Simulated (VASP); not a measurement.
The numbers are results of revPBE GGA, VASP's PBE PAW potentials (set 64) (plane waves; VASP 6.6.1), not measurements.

The input files of a VASP run:

**INCAR**
```
GGA = RE   # revPBE
LREAL = F   # projection in real space or not
ISIF = 2
LWAVE = F
SYSTEM = Al2Au
SIGMA = 0.1   # width (eV)
EDIFF = 1E-6   # SCF stop (eV)
ALGO = Normal
LMAXMIX = 6   # l cut-off of mixed one-centre charges
LASPH = T
ISMEAR = 0   # Gaussian
ENCUT = 300
PREC = Accurate
LCHARG = F
NELM = 100   # most electronic steps
```

### POSCAR
```
Al2Au
1.0
  4.2426410000   0.0000000000   0.0000000000
 -4.2426410000   4.2426410000   0.0000000000
  0.0000000000   0.0000000000  26.5000000000
Al Au
8 4
Direct
  0.5270090000   0.0068850000   0.4150830000
  0.4871950000   0.4975190000   0.4138090000
  0.5073020000   0.5139890000   0.3033550000
  0.5145570000  -0.0039000000   0.3043070000
  0.5055410000  -0.0235960000   0.6443860000
  0.5268050000   0.5046940000   0.6408160000
  0.4633850000   0.4900660000   0.5261420000
  0.5058580000   0.0277200000   0.5295660000
  0.0038940000   0.0016540000   0.4695310000
  0.9483940000   0.4675460000   0.3621260000
  0.0248490000   0.0212610000   0.6960970000
  0.9852120000   0.4961630000   0.5815750000
```

File KPOINTS:
```
Automatic mesh
0
Gamma
1 1 1
0 0 0
```

POTCAR, in this order: Al Au (PBE.64 set). Program: vasp_std.

The cell holds a wide vacuum, so values per volume refer to the whole cell.

Task: Estimate the energy per atom (σ→0), largest force.

Result: 
```
Property                        Value
---------------------  --------------
energy per atom (σ→0)  -1.975 eV/atom
largest force              2.168 eV/Å
```

File OSZICAR:
```
...
DAV:  28    -0.237624663625E+02   -0.21222E-04   -0.54388E-05    68   0.132E-02    0.195E-02
DAV:  29    -0.237624874151E+02   -0.21053E-04   -0.89739E-06    76   0.741E-03    0.506E-02
DAV:  30    -0.237625031458E+02   -0.15731E-04   -0.95880E-06    68   0.786E-03    0.142E-02
DAV:  31    -0.237625125912E+02   -0.94453E-05   -0.19032E-06    68   0.388E-03    0.869E-03
DAV:  32    -0.237625187560E+02   -0.61648E-05   -0.11719E-06    68   0.246E-03    0.142E-02
DAV:  33    -0.237625214508E+02   -0.26948E-05   -0.83906E-07    68   0.142E-03    0.704E-03
DAV:  34    -0.237625221044E+02   -0.65365E-06   -0.28450E-07    60   0.143E-03
   1 F= -.23762522E+02 E0= -.23704013E+02  d E =-.117018E+00
```

The cell is a hypothetical sheet with vacuum, built from a generated structure with its atoms displaced and not relaxed, hence the large forces. The Γ point alone is far too coarse for a metal in so small a cell, so the energy and forces are those of this mesh, not converged values.
